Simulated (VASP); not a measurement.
OSZICAR of a VASP run on InN (space group F-43m):

### OSZICAR
```
       N       E                     dE             d eps       ncg     rms          rms(c)
DAV:   1     0.116835856964E+03    0.11684E+03   -0.79591E+03  9211   0.156E+03
DAV:   2    -0.260112234156E+01   -0.11944E+03   -0.11370E+03  9749   0.340E+02
DAV:   3    -0.119974097972E+02   -0.93963E+01   -0.92718E+01 10847   0.101E+02
DAV:   4    -0.122130377222E+02   -0.21563E+00   -0.21543E+00 10133   0.165E+01
DAV:   5    -0.122214685646E+02   -0.84308E-02   -0.84306E-02 12003   0.302E+00    0.101E+01
DAV:   6    -0.998239281163E+01    0.22391E+01   -0.79332E+00 13426   0.503E+01    0.585E+00
DAV:   7    -0.997369106263E+01    0.87017E-02   -0.52867E-01  8954   0.902E+00    0.231E+00
DAV:   8    -0.996507754074E+01    0.86135E-02   -0.73751E-02 10769   0.300E+00    0.646E-01
DAV:   9    -0.996313083396E+01    0.19467E-02   -0.85042E-03 13356   0.177E+00    0.211E-01
DAV:  10    -0.996378795072E+01   -0.65712E-03   -0.17454E-03  9704   0.358E-01    0.851E-02
DAV:  11    -0.996386753719E+01   -0.79586E-04   -0.92958E-05 11243   0.961E-02    0.180E-02
DAV:  12    -0.996386986482E+01   -0.23276E-05   -0.28354E-05  9484   0.426E-02    0.134E-02
DAV:  13    -0.996386962314E+01    0.24167E-06   -0.19888E-06  9505   0.245E-02
   1 F= -.99638696E+01 E0= -.99626871E+01  d E =-.236510E-02
```

### Question
Which electronic solver shows in the log?

### Answer
It is blocked Davidson (ALGO = Normal, or the opening steps of other solvers). The INCAR had ALGO = Normal.

### Question
Can the final energy be trusted as converged?

### Answer
The run converged. It stopped with EDIFF = 1E-6, NELM = 100 (revPBE GGA, plane waves, VASP's PBE PAW potentials (set 64)).

The structure comes from a computed database's InN entry; how it stands against other phases isn't given here. The cell was not relaxed at this level.
